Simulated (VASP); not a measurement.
# Tl5Si4 (a cell with a defect) in VASP: further runs

One crystal, Tl5Si4 (a cell with a defect), is run at these levels: PBE; tasks: single point.

Program: VASP 6.6.1. These are calculated values, not measurements. Logs are shortened: lines on timing, memory, paths and dates and some standing lists are left out, and cuts for length are marked.

## (1) The structure

The cell holds a defect, 9 atoms: a = 6.630 Å, b = 6.780 Å, c = 6.647 Å, α = 91.82°, β = 89.33°, γ = 94.19°.

The cell was built by a generator and needn't be a form met in nature.

## (2) Single point, PBE

INCAR reads:

```
SYSTEM = Tl5Si4
PREC = Accurate
ENCUT = 520
EDIFF = 1E-6
ISMEAR = -1
SIGMA = 0.1
LREAL = .FALSE.
LASPH = .TRUE.
NELM = 100
ALGO = Fast
ISIF = 2
LWAVE = .FALSE.
LCHARG = .TRUE.
GGA = PE
LELF = .TRUE.
LVHAR = .TRUE.
NBANDS = 50
```

KPOINTS reads:

```
Automatic mesh
0
G
  2 2 2
  0 0 0
```

POSCAR reads:

```
Tl5Si4
1.0
    6.6258750000     -0.2446510000      0.0371060000
   -0.2446510000      6.7752590000     -0.1057360000
    0.0371060000     -0.1057360000      6.6458620000
Tl Si
5 4
Direct
    0.0012778444      0.4880646246      0.5136813833
    0.4485761013      0.0077948868      0.4840147652
    0.9546858894      0.9937808379      0.4782544140
    0.4975289077      0.0278711320      0.9815218363
    0.5064859135      0.5310109488      0.9873876869
    0.2611628269      0.2501439931      0.2604088856
    0.2322815427      0.7124853397      0.7973045951
    0.6988998564      0.7539064609      0.2722439430
    0.7284706575      0.2288445815      0.7078784480
```

Potentials or basis: VASP PAW PBE potentials, release 64 (Tl_d, Si).

Run with:

```sh
> cat potpaw_PBE.64/Tl_d/POTCAR potpaw_PBE.64/Si/POTCAR > POTCAR
> mpirun -np 1 vasp_std > vasp.out
```

OUTCAR:

```text
SYSTEM = Tl5Si4
   PREC = Accurate
   ENCUT = 520
   EDIFF = 1E-6
   ISMEAR = -1
   LREAL = .FALSE.
   LASPH = .TRUE.
   NELM = 100
   ISIF = 2
   GGA = PE

 ion  position               nearest neighbor table
   1  0.001  0.488  0.514-   9 2.77   7 2.79   6 2.93   8 3.26   3 3.34   3 3.48
   2  0.449  0.008  0.484-   6 2.64   9 2.72   8 2.81   7 3.19   3 3.27   4 3.32   4 3.36   3 3.36

   3  0.955  0.994  0.478-   8 2.63   9 2.69   6 2.97   2 3.27   1 3.34   2 3.36   1 3.48   7 3.52

   4  0.498  0.028  0.982-   9 2.70   6 2.87   7 2.92   8 3.10   2 3.32   2 3.36   5 3.38   5 3.41

   5  0.506  0.531  0.987-   7 2.63   8 2.66   6 3.04   9 3.15   4 3.38   4 3.41
   6  0.261  0.250  0.260-   2 2.64   4 2.87   1 2.93   3 2.97   5 3.04
   7  0.232  0.712  0.797-   5 2.63   1 2.79   4 2.92   2 3.19   3 3.52
   8  0.699  0.754  0.272-   3 2.63   5 2.66   2 2.81   4 3.10   1 3.26
   9  0.728  0.229  0.708-   3 2.69   4 2.70   2 2.72   1 2.77   5 3.15

  LATTYP: Found a triclinic cell.
 ALAT       =     6.7804991505
 B/A-ratio  =     0.9778769730
 C/A-ratio  =     0.9802827941
 COS(alpha) =     0.0117610742
 COS(beta)  =     0.0316888377
 COS(gamma) =     0.0730130339

  Lattice vectors:

 A1 = (   0.2446510000,  -6.7752590000,   0.1057360000)
 A2 = (   6.6258750000,  -0.2446510000,   0.0371060000)
 A3 = (   0.0371060000,  -0.1057360000,   6.6458620000)

Analysis of symmetry for initial positions (statically):
=====================================================================
 Subroutine PRICEL returns:
 Original cell was already a primitive cell.

 Routine SETGRP: Setting up the symmetry group for a
 triclinic supercell.

 Subroutine GETGRP returns: Found  1 space group operations
 (whereof  1 operations were pure point group operations)
 out of a pool of  2 trial point group operations.

The static configuration has the point symmetry C_1 .

Analysis of symmetry for dynamics (positions and initial velocities):
=====================================================================
 Subroutine PRICEL returns:
 Original cell was already a primitive cell.

 Routine SETGRP: Setting up the symmetry group for a
 triclinic supercell.

 Subroutine GETGRP returns: Found  1 space group operations
 (whereof  1 operations were pure point group operations)
 out of a pool of  2 trial point group operations.

The dynamic configuration has the point symmetry C_1 .

 Subroutine INISYM returns: Found  1 space group operations
 (whereof  1 operations are pure point group operations),
 and found     1 'primitive' translations

----------------------------------------------------------------------------------------

                                     Primitive cell

  volume of cell :     297.8669

  direct lattice vectors                    reciprocal lattice vectors
     6.625875000 -0.244651000  0.037106000     0.151128765  0.005445363 -0.000757165
    -0.244651000  6.775259000 -0.105736000     0.005445363  0.147828693  0.002321559
     0.037106000 -0.105736000  6.645862000    -0.000757165  0.002321559  0.150510734

  length of vectors
     6.630493985  6.780499151  6.646806653     0.151228731  0.147947167  0.150530542

  position of ions in fractional coordinates (direct lattice)
     0.001277844  0.488064625  0.513681383
     0.448576101  0.007794887  0.484014765
     0.954685889  0.993780838  0.478254414
     0.497528908  0.027871132  0.981521836
     0.506485914  0.531010949  0.987387687
     0.261162827  0.250143993  0.260408886
     0.232281543  0.712485340  0.797304595
     0.698899856  0.753906461  0.272243943
     0.728470657  0.228844581  0.707878448

  ion indices of the primitive-cell ions
   primitive index   ion index
                 1           1
                 2           2
                 3           3
                 4           4
                 5           5
                 6           6
                 7           7
                 8           8
                 9           9

----------------------------------------------------------------------------------------

 KPOINTS: Automatic mesh

Automatic generation of k-mesh.
 Grid dimensions read from file:
 generate k-points for:    2    2    2

 Generating k-lattice:

  Cartesian coordinates                     Fractional coordinates (reciprocal lattice)
     0.075564383  0.002722681 -0.000378582     0.500000000 -0.000000000  0.000000000
     0.002722681  0.073914347  0.001160779     0.000000000  0.500000000  0.000000000
    -0.000378582  0.001160779  0.075255367    -0.000000000  0.000000000  0.500000000

  Length of vectors
     0.075614365  0.073973583  0.075265271

  Shift w.r.t. Gamma in fractional coordinates (k-lattice)
     0.000000000  0.000000000  0.000000000

 Subroutine IBZKPT returns following result:
 ===========================================

 Found      8 irreducible k-points:

 Following reciprocal coordinates:
            Coordinates               Weight
  0.000000  0.000000  0.000000      1.000000
  0.500000 -0.000000 -0.000000      1.000000
  0.000000  0.500000 -0.000000      1.000000
  0.500000  0.500000 -0.000000      1.000000
 -0.000000  0.000000  0.500000      1.000000
  0.500000 -0.000000  0.500000      1.000000
 -0.000000  0.500000  0.500000      1.000000
  0.500000  0.500000  0.500000      1.000000
   k-points           NKPTS =      8   k-points in BZ     NKDIM =      8   number of bands    NBANDS=     50
   number of dos      NEDOS =    301   number of ions     NIONS =      9
   total plane-waves  NPLWV = 125000
   dimension x,y,z NGX =    50 NGY =   50 NGZ =   50
   dimension x,y,z NGXF=   100 NGYF=  100 NGZF=  100
   ions per type =               5   4
   NGX,Y,Z   is equivalent  to a cutoff of  12.54, 12.26, 12.51 a.u.
   NGXF,Y,Z  is equivalent  to a cutoff of  25.07, 24.52, 25.01 a.u.
 SYSTEM =  Tl5Si4
   PREC   = accura    normal or accurate (medium, high low for compatibility)
   ISTART =      0    job   : 0-new  1-cont  2-samecut
   ICHARG =      2    charge: 1-file 2-atom 10-const
   ISPIN  =      1    spin polarized calculation?
   LNONCOLLINEAR =      F non collinear calculations
   LSORBIT =      F    spin-orbit coupling
   LASPH  =      T    aspherical Exc in radial PAW
   ENCUT  =  520.0 eV  38.22 Ry    6.18 a.u.  12.33 12.61 12.36*2*pi/ulx,y,z
[... 12 lines left out ...]
   NELECT =      81.0000    total number of electrons
   NUPDOWN=      -1.0000    fix difference up-down
   EMIN   =  10.00;   EMAX   =-10.00  energy-range for DOS
   EFERMI =   0.00;   METHOD = LEGACY
   ISMEAR =    -1;   SIGMA  =   0.10  broadening in eV -4-tet -1-fermi 0-gaus
   EFERMI_NEDOS =   21; number of points for ismear=-14 and -15
   IALGO  =     68    algorithm
   IMIX   =      4    mixing-type and parameters
     AMIX     =   0.40;   BMIX     =  1.00
     AMIX_MAG =   1.60;   BMIX_MAG =  1.00
  volume/ion in A,a.u.               =      33.10       223.35
  Fermi-wavevector in a.u.,A,eV,Ry     =   1.060626  2.004293 15.305579  1.124928
  Thomas-Fermi vector in A             =   2.196014
   LORBIT       =      0    0 simple, 1 ext, 2 COOP (PROOUT), +10 PAW based schemes
   GGA     = PE    functional components
   LHFCALC =     F    Hartree Fock is set to
   AEXX    =    0.0000 exact exchange contribution
   IVDW    =     0    specifies the selected vdW correction
   LEPSILON=     F    determine dielectric tensor
   LRPA    =     F    only Hartree local field effects (RPA)
 non-spin polarized calculation
 RMM-DIIS sequential band-by-band and
  energy-cutoff  :      520.00
  volume of cell :      297.87
 maximum number of plane-waves:      8050
 NGX is ok and might be reduce to    50
   NGX = 25   NGY = 25   NGZ = 25

 number of electron      81.0000001 magnetization

 Free energy of the ion-electron system (eV)
  ---------------------------------------------------
  ext. energy  EPLUGINS =         0.00000000
  ---------------------------------------------------
  free energy    TOTEN  =       -25.33866593 eV

  energy without entropy =      -25.16466149  energy(sigma->0) =      -25.25166371

 E-fermi :   3.5397     XC(G=0):  -8.3947

 val. band max:        3.5312989747   @ k =   0.5000  -0.0000   0.5000
 cond. band min:       3.6275202436   @ k =   0.5000   0.5000   0.5000
 fundamental gap:      0.0962212690
 Fermi energy:         3.5396748729

 k-point     1 :       0.0000    0.0000    0.0000
  band No.  band energies     occupation
      1      -8.3219      2.00000
      2      -8.2802      2.00000
      3      -8.2208      2.00000
      4      -8.1961      2.00000
      5      -8.1276      2.00000
      6      -8.0707      2.00000
[... 42 lines left out ...]
     49       6.5466      0.00000
     50       7.0620      0.00000

 k-point     2 :       0.5000   -0.0000   -0.0000
  band No.  band energies     occupation
      1      -8.2534      2.00000
      2      -8.1938      2.00000
      3      -8.1783      2.00000
      4      -8.1071      2.00000
      5      -8.0817      2.00000
      6      -8.0678      2.00000
[... 42 lines left out ...]
     49       7.2759      0.00000
     50       7.5365      0.00000

 k-point     3 :       0.0000    0.5000   -0.0000
  band No.  band energies     occupation
      1      -8.3026      2.00000
      2      -8.2726      2.00000
      3      -8.1924      2.00000
      4      -8.1456      2.00000
      5      -8.0550      2.00000
      6      -7.9976      2.00000
[... 42 lines left out ...]
     49       7.2160      0.00000
     50       7.3436      0.00000

 k-point     4 :       0.5000    0.5000   -0.0000
  band No.  band energies     occupation
      1      -8.2318      2.00000
      2      -8.1534      2.00000
      3      -8.1376      2.00000
      4      -8.0496      2.00000
      5      -8.0086      2.00000
      6      -7.9728      2.00000
[... 42 lines left out ...]
     49       7.3744      0.00000
     50       7.5634      0.00000

 k-point     5 :      -0.0000    0.0000    0.5000
  band No.  band energies     occupation
      1      -8.3171      2.00000
      2      -8.2755      2.00000
      3      -8.1550      2.00000
      4      -8.1193      2.00000
      5      -8.1040      2.00000
      6      -8.0670      2.00000
[... 42 lines left out ...]
     49       7.0053      0.00000
     50       7.5453      0.00000

 k-point     6 :       0.5000   -0.0000    0.5000
  band No.  band energies     occupation
      1      -8.2486      2.00000
      2      -8.1289      2.00000
      3      -8.1127      2.00000
      4      -8.0831      2.00000
      5      -8.0664      2.00000
      6      -8.0342      2.00000
[... 42 lines left out ...]
     49       7.2695      0.00000
     50       7.7091      0.00000

 k-point     7 :      -0.0000    0.5000    0.5000
  band No.  band energies     occupation
      1      -8.2872      2.00000
      2      -8.2687      2.00000
      3      -8.1335      2.00000
      4      -8.0532      2.00000
      5      -8.0193      2.00000
      6      -7.9250      2.00000
[... 42 lines left out ...]
     49       7.4426      0.00000
     50       7.5714      0.00000

 k-point     8 :       0.5000    0.5000    0.5000
  band No.  band energies     occupation
      1      -8.2073      2.00000
      2      -8.0790      2.00000
      3      -8.0483      2.00000
      4      -8.0166      2.00000
      5      -7.9761      2.00000
      6      -7.9571      2.00000
[... 42 lines left out ...]
     49       6.6187      0.00000
     50       7.0576      0.00000

------------------------ aborting loop because EDIFF is reached ----------------------------------------

  FORCE on cell =-STRESS in cart. coord.  units (eV):
  Direction    XX          YY          ZZ          XY          YZ          ZX
  --------------------------------------------------------------------------------------
  -------------------------------------------------------------------------------------
  Total        0.9394078      2.0873668      0.7453486      0.9284792      1.2134213      1.6436100
  in kB        5.0529208     11.2276046      4.0091085      4.9941376      6.5267949      8.8407094
  external PRESSURE =       6.7632113 kB  Pullay stress =       0.0000000 kB

 VOLUME and BASIS-vectors are now :
 -----------------------------------------------------------------------------
  energy-cutoff  :      520.00
  volume of cell :      297.87
      direct lattice vectors                 reciprocal lattice vectors
     6.625875000 -0.244651000  0.037106000     0.151128765  0.005445363 -0.000757165
    -0.244651000  6.775259000 -0.105736000     0.005445363  0.147828693  0.002321559
     0.037106000 -0.105736000  6.645862000    -0.000757165  0.002321559  0.150510734

 POSITION                                       TOTAL-FORCE (eV/Angst)
 -----------------------------------------------------------------------------------
     -0.09188      3.25214      3.36230         0.053130      0.397882     -0.159280
      2.98826     -0.10811      3.23252        -0.082211     -0.552713      0.241524
      6.10025      6.44899      3.10876         0.704288     -0.046644      0.061610
      3.32617     -0.03667      6.53857        -0.106775     -0.185768      0.272628
      3.26264      3.36942      6.52469         0.211896     -0.840050     -0.073402
      1.67890      1.60336      1.71388        -0.173986      0.285977     -0.095852
      1.39434      4.68614      5.23206        -0.174676      0.743338     -0.750092
      4.45648      4.90814      1.75551        -0.152036     -0.324885      0.114483
      4.79703      1.29741      4.70730        -0.279630      0.522864      0.388382
 -----------------------------------------------------------------------------------
    total drift:                                0.000683     -0.000717      0.000084

  FREE ENERGIE OF THE ION-ELECTRON SYSTEM (eV)
  ---------------------------------------------------
  free  energy   TOTEN  =       -25.3386659287 eV

  energy  without entropy=      -25.1646614926  energy(sigma->0) =      -25.25166371
```

Wall time 2.5 min (1 thread of Intel Xeon Platinum 8259CL at 2.50GHz (Skylake/Cascade Lake), shared host); peak memory 0.39 GiB.

What came out:

| Item | Value |
| --- | --- |
| Free energy | -25.3387 eV |
| Pressure | 0.7 GPa |
| Largest force | 1.070 eV/Å |
| Band gap on the k mesh | none (metal or under the smearing width) |

Forces on the atoms (eV/Å):
```
Tl   0.053  0.398 -0.159
Tl  -0.082 -0.553  0.242
Tl   0.704 -0.047  0.062
Tl  -0.107 -0.186  0.273
Tl   0.212 -0.840 -0.073
Si  -0.174  0.286 -0.096
Si  -0.175  0.743 -0.750
Si  -0.152 -0.325  0.114
Si  -0.280  0.523  0.388
```

Caveat: the k mesh is coarse (spacing up to 0.48 Å⁻¹), so the values aren't converged. Spin-orbit coupling is left out, which matters for the levels of Tl.

## (3) Single point, PBE

INCAR reads:

```
SYSTEM = Tl5Si4
PREC = Accurate ; ENCUT = 520
EDIFF = 1E-6 ; ISMEAR = -1
SIGMA = 0.1 ; LREAL = .False.
LASPH = .True. ; NELM = 100
ALGO = Fast ; ISIF = 2
LWAVE = .False. ; LCHARG = .False.
GGA = PE ; NBANDS = 50
```

KPOINTS reads:

```
Automatic mesh
0
Gamma
  2 2 2
  0 0 0
```

POSCAR reads:

```
Tl5Si4
1.0
    6.6258750000     -0.2446510000      0.0371060000
   -0.2446510000      6.7752590000     -0.1057360000
    0.0371060000     -0.1057360000      6.6458620000
Tl Si
5 4
Direct
    0.0013702595      0.4911126197      0.5130982917
    0.4470639025      0.0036142212      0.4818004647
    0.9592149930      0.9933110226      0.4787067656
    0.4980412881      0.0287101633      0.9819880969
    0.5089672409      0.5247595577      0.9896683437
    0.2472412579      0.2601285240      0.2573986362
    0.2236673497      0.7337142344      0.7813566709
    0.6938034595      0.7573343377      0.2795129108
    0.7116899849      0.2452500705      0.7166441002
```

Potentials or basis: VASP PAW PBE potentials, release 64 (Tl_d, Si).

Run with:

```sh
> cat potpaw_PBE.64/Tl_d/POTCAR potpaw_PBE.64/Si/POTCAR > POTCAR
> mpirun -np 1 vasp_std > vasp.out
```

Run time: 2.2 min. Hardware: 1 thread of Intel Xeon Platinum 8259CL at 2.50GHz (Skylake/Cascade Lake), shared host; peak memory 0.39 GiB.

It converged, with:

| Property | Result |
| --- | --- |
| Free energy | -25.6145 eV |
| Pressure | 0.1 GPa |
| Largest force | 0.677 eV/Å |
| Band gap on the k mesh | none (metal or under the smearing width) |

Forces in eV/Å, atoms in the order of the input:
```
Tl  -0.089  0.189 -0.080
Tl  -0.239 -0.173  0.209
Tl   0.442  0.197  0.318
Tl  -0.206 -0.357  0.398
Tl  -0.162 -0.348 -0.336
Si   0.137 -0.001  0.082
Si   0.273  0.468 -0.407
Si  -0.193 -0.380 -0.023
Si   0.036  0.404 -0.162
```

Stress tensor (GPa, compression positive):
```
-0.16  1.04  0.34
 1.04  0.55  0.74
 0.34  0.74 -0.05
```

Levels at points of the mesh, in eV from the Fermi level:
```tsv
k point	band 37	band 38	band 39	band 40	band 41	band 42	band 43	band 44	band 45	band 46
(0.00, 0.00, 0.00)	-1.68	-1.21	-1.10	-0.69	0.54	0.80	0.86	0.96	1.29	1.43
(0.50, 0.00, 0.00)	-1.23	-1.01	-0.71	-0.26	-0.13	0.34	0.45	1.56	2.05	2.43
(0.00, 0.50, 0.00)	-1.12	-0.85	-0.74	-0.24	-0.12	0.86	0.98	1.18	1.36	2.49
(0.50, 0.50, 0.00)	-1.19	-0.84	-0.26	-0.13	-0.01	0.59	0.92	1.05	1.32	2.17
(0.00, 0.00, 0.50)	-1.30	-0.92	-0.66	-0.34	-0.23	0.54	0.57	1.47	2.12	2.58
(0.50, 0.00, 0.50)	-1.21	-1.00	-0.64	-0.35	-0.06	0.56	0.79	1.79	1.99	2.05
(0.00, 0.50, 0.50)	-1.11	-0.74	-0.29	-0.22	-0.11	0.51	0.81	1.02	1.21	2.17
(0.50, 0.50, 0.50)	-0.75	-0.64	-0.30	-0.22	0.05	0.45	0.59	0.99	2.04	2.36
```

Caveat: the k mesh is coarse (spacing up to 0.48 Å⁻¹), so the values aren't converged. Spin-orbit coupling is left out, which matters for the levels of Tl.

## (4) Single point, PBE

INCAR reads:

```
ALGO = Fast
EDIFF = 1E-6
ENCUT = 520
GGA = PE
ISIF = 2
ISMEAR = -1
LASPH = T
LCHARG = T
LELF = T
LREAL = F
LVHAR = T
LWAVE = F
NBANDS = 50
NELM = 100
PREC = Accurate
SIGMA = 0.1
```

KPOINTS reads:

```
k-points
0
Gamma
  2 2 2
```

POSCAR reads:

```
Tl5Si4
1.0
    6.6258750000     -0.2446510000      0.0371060000
   -0.2446510000      6.7752590000     -0.1057360000
    0.0371060000     -0.1057360000      6.6458620000
Tl Si
5 4
Direct
    0.0012329851      0.4946968695      0.5123020185
    0.4449116850     -0.0010593600      0.4801815166
    0.9650078968      0.9933840002      0.4799949002
    0.4979661792      0.0285684535      0.9835509947
    0.5109904054      0.5175022530      0.9910766742
    0.2359064574      0.2703957067      0.2557236391
    0.2202477023      0.7645269531      0.7569541033
    0.6848455537      0.7532488063      0.2863698700
    0.6957305422      0.2694966402      0.7224442396
```

Run with:

```sh
> cat potpaw_PBE.64/Tl_d/POTCAR potpaw_PBE.64/Si/POTCAR > POTCAR
> mpirun -np 1 vasp_std > vasp.out
```

It took 2.6 min on 1 thread of Intel Xeon Platinum 8259CL at 2.50GHz (Skylake/Cascade Lake), shared host; peak memory 0.39 GiB.

Results (log left out):

```yaml
Free_energy: -25.7394 eV
Pressure: 0.0 GPa
Largest_force: 0.612 eV/Å
Band_gap_on_the_k_mesh: none (metal or under the smearing width)
```

Forces in eV/Å, atoms in the order of the input:
```
Tl  -0.202  0.068  0.020
Tl  -0.116  0.255  0.148
Tl   0.083  0.185  0.277
Tl  -0.129 -0.436  0.410
Tl  -0.392  0.136 -0.225
Si   0.313 -0.197  0.093
Si   0.233  0.159 -0.111
Si   0.004 -0.230 -0.047
Si   0.205  0.061 -0.566
```

Stress tensor (GPa, compression positive):
```
-0.13  0.93 -0.32
 0.93  0.34  0.82
-0.32  0.82 -0.06
```

Levels at points of the mesh, in eV from the Fermi level:
```
           k point  band 38  band 39  band 40  band 41  band 42  band 43  band 44  band 45
(0.00, 0.00, 0.00)    -1.21    -1.08    -0.77     0.54     0.71     0.80     1.06     1.15
(0.50, 0.00, 0.00)    -1.13    -0.75    -0.31    -0.17     0.45     0.52     1.53     2.20
(0.00, 0.50, 0.00)    -0.80    -0.70    -0.17    -0.12     0.92     1.01     1.19     1.28
(0.50, 0.50, 0.00)    -0.83    -0.27    -0.11     0.00     0.46     0.95     1.03     1.37
(0.00, 0.00, 0.50)    -0.98    -0.71    -0.36    -0.16     0.52     0.64     1.43     2.18
(0.50, 0.00, 0.50)    -1.06    -0.60    -0.24    -0.21     0.68     0.81     1.77     1.95
(0.00, 0.50, 0.50)    -0.87    -0.25    -0.23    -0.09     0.47     0.80     1.08     1.30
(0.50, 0.50, 0.50)    -0.62    -0.42    -0.34     0.13     0.44     0.59     0.96     2.09
```

Caveat: the k mesh is coarse (spacing up to 0.48 Å⁻¹), so the values aren't converged. The run has no spin-orbit coupling, so splittings on Tl are missing.
